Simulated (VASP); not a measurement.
Calculation: PBEsol GGA, VASP's PBE PAW potentials (set 64) (plane waves; VASP).

Input for VASP

INCAR:
```
ALGO = Normal
EDIFF = 1E-7
ENCUT = 600
GGA = PS
ISIF = 2
ISMEAR = 0
LASPH = .TRUE.
LCHARG = .FALSE.
LREAL = .FALSE.
LWAVE = .FALSE.
NELM = 100
PREC = Accurate
SIGMA = 0.05
SYSTEM = BN
```

POSCAR:
```
BN
1
    0.0000000000     1.8037830982     1.8037830982
    1.8037830982     0.0000000000     1.8037830982
    1.8037830982     1.8037830982    -0.0000000000
B N
1 1
Direct
  0.0000000000   0.0000000000   0.0000000000
  0.2707896393   0.2292103607   0.2707896393
```

File KPOINTS:
```
Automatic mesh
0
Gamma
12 12 12
0 0 0
```

POTCAR, in this order: B N (PBE.64 set). Program: vasp_std.

What VASP printed:

**OSZICAR**
```
       N       E                     dE             d eps       ncg     rms          rms(c)
DAV:   1     0.129997293237E+02    0.13000E+02   -0.56957E+03  4568   0.112E+03
DAV:   2    -0.189944298527E+02   -0.31994E+02   -0.31365E+02  6200   0.205E+02
DAV:   3    -0.192547555704E+02   -0.26033E+00   -0.26033E+00  5216   0.215E+01
DAV:   4    -0.192550251703E+02   -0.26960E-03   -0.26960E-03  6488   0.628E-01
DAV:   5    -0.192550252487E+02   -0.78382E-07   -0.78382E-07  5040   0.742E-03    0.662E+00
DAV:   6    -0.183900958858E+02    0.86493E+00   -0.32249E+00  6192   0.137E+01    0.329E+00
DAV:   7    -0.183029246612E+02    0.87171E-01   -0.99700E-02  6000   0.300E+00    0.187E+00
DAV:   8    -0.182818539660E+02    0.21071E-01   -0.42103E-02  5472   0.173E+00    0.182E-01
DAV:   9    -0.182818674455E+02   -0.13479E-04   -0.44452E-04  4704   0.250E-01    0.746E-02
DAV:  10    -0.182818830230E+02   -0.15577E-04   -0.75309E-05  6496   0.958E-02    0.138E-02
DAV:  11    -0.182818844916E+02   -0.14686E-05   -0.23732E-06  5104   0.153E-02    0.594E-03
DAV:  12    -0.182818846494E+02   -0.15777E-06   -0.55453E-07  5200   0.680E-03    0.368E-04
DAV:  13    -0.182818846664E+02   -0.17060E-07   -0.11586E-08  2240   0.135E-03
   1 F= -.18281885E+02 E0= -.18281885E+02  d E =-.579190E-18
```

### OUTCAR
```
------------------------ aborting loop because EDIFF is reached ----------------------------------------
  FORCE on cell =-STRESS in cart. coord.  units (eV):
  Direction    XX          YY          ZZ          XY          YZ          ZX
  --------------------------------------------------------------------------------------
  Total        0.1237495      0.0579114      0.1237495      0.0000000      0.0000000     -0.1918450
  in kB       16.8916153      7.9048089     16.8916153      0.0000000      0.0000000    -26.1865381
  external PRESSURE =      13.8960132 kB  Pullay stress =       0.0000000 kB
  volume of cell :       11.74
      direct lattice vectors                 reciprocal lattice vectors
     0.000000000  1.803783098  1.803783098    -0.277195191  0.277195191  0.277195191
     1.803783098  0.000000000  1.803783098     0.277195191 -0.277195191  0.277195191
     1.803783098  1.803783098  0.000000000     0.277195191  0.277195191 -0.277195191
 POSITION                                       TOTAL-FORCE (eV/Angst)
 -----------------------------------------------------------------------------------
      0.00000      0.00000      0.00000         0.000000      1.826037      0.000000
      0.90189      0.97689      0.90189         0.000000     -1.826037      0.000000
 -----------------------------------------------------------------------------------
    total drift:                                0.000001     -0.000098      0.000001
  FREE ENERGIE OF THE ION-ELECTRON SYSTEM (eV)
  ---------------------------------------------------
  free  energy   TOTEN  =       -18.2818846664 eV

  energy  without entropy=      -18.2818846664  energy(sigma->0) =      -18.28188467
```
(Selected blocks of OUTCAR.)

OUTCAR:
```
 val. band max:        8.0454428529   @ k =   0.0000   0.0000   0.0000

 cond. band min:      11.6508346721   @ k =   0.5000   0.5000   0.0000


 Fermi energy:         8.3236956104

 k-point     1 :       0.0000    0.0000    0.0000
  band No.  band energies     occupation
      1     -12.8891      2.00000
      2       6.7073      2.00000
      3       7.4873      2.00000
      4       8.0454      2.00000
      5      15.7867      0.00000
      6      16.1349      0.00000
      7      16.8683      0.00000
      8      17.8281      0.00000

 k-point     2 :       0.0833    0.0000    0.0000
  band No.  band energies     occupation
      1     -12.7195      2.00000
      2       5.9951      2.00000
      3       7.1546      2.00000
      4       7.8466      2.00000
      5      16.0579      0.00000
      6      16.3027      0.00000
      7      17.0557      0.00000
      8      18.5258      0.00000

 k-point     3 :       0.0000    0.0833    0.0000
  band No.  band energies     occupation
      1     -12.7177      2.00000
      2       6.5451      2.00000
      3       6.7673      2.00000
      4       7.6083      2.00000
      5      15.9783      0.00000
      6      16.5118      0.00000
      7      17.1420      0.00000
      8      18.3032      0.00000

 k-point     4 :       0.1667    0.0000    0.0000
  band No.  band energies     occupation
      1     -12.2166      2.00000
      2       4.0678      2.00000
      3       6.5967      2.00000
      4       7.3725      2.00000
      5      16.5977      0.00000
      6      16.6641      0.00000
      7      17.7491      0.00000
      8      19.9155      0.00000

 k-point     5 :       0.0000    0.1667    0.0000
  band No.  band energies     occupation
      1     -12.2094      2.00000
      2       4.6138      2.00000
      3       6.1436      2.00000
      4       7.1377      2.00000
      5      16.3373      0.00000
      6      17.0901      0.00000
      7      17.7921      0.00000
...
```

The compound is BN in the zinc blende structure. This cell was strained or had an atom moved on purpose.
